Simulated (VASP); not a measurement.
Data:

```
CELL_PARAMETERS angstrom
      2.07178    -3.58843     0.00000
      2.07178     3.58843     0.00000
      0.00000     0.00000     5.65508
ATOMIC_POSITIONS crystal
  Mn 0.00000 0.00000 0.50000
  Mn 0.00000 0.00000 0.00000
  Sb 0.33333 0.66667 0.25000
  Sb 0.66667 0.33333 0.75000
```
Starting moments (μB, in the order of the record's atoms Mn Mn Sb Sb): 3.4 3.4 -0.1 -0.1.

These are revPBE GGA, VASP's PBE PAW potentials (set 64) (plane waves; VASP) values and carry that method's errors. Settings: 520 eV cut-off, 10×10×6 Γ-centred mesh, tetrahedra with Blöchl corrections, potentials Mn_pv Sb.

The cores are frozen, which limits the accuracy of field gradients.

Task: Give the principal components of the electric field gradient (V/Å²) and the asymmetry η at each nucleus.

Result: 
| atom | Vxx | Vyy | Vzz | η |
|---|---|---|---|---|
| Mn1 | 22.7 | 22.7 | -45.5 | 0.00 |
| Mn2 | 22.7 | 22.7 | -45.5 | 0.00 |
| Sb3 | -22.7 | -22.7 | 45.5 | 0.00 |
| Sb4 | -22.7 | -22.7 | 45.5 | 0.00 |

The compound is MnSb in the NiAs type structure. It was relaxed first.
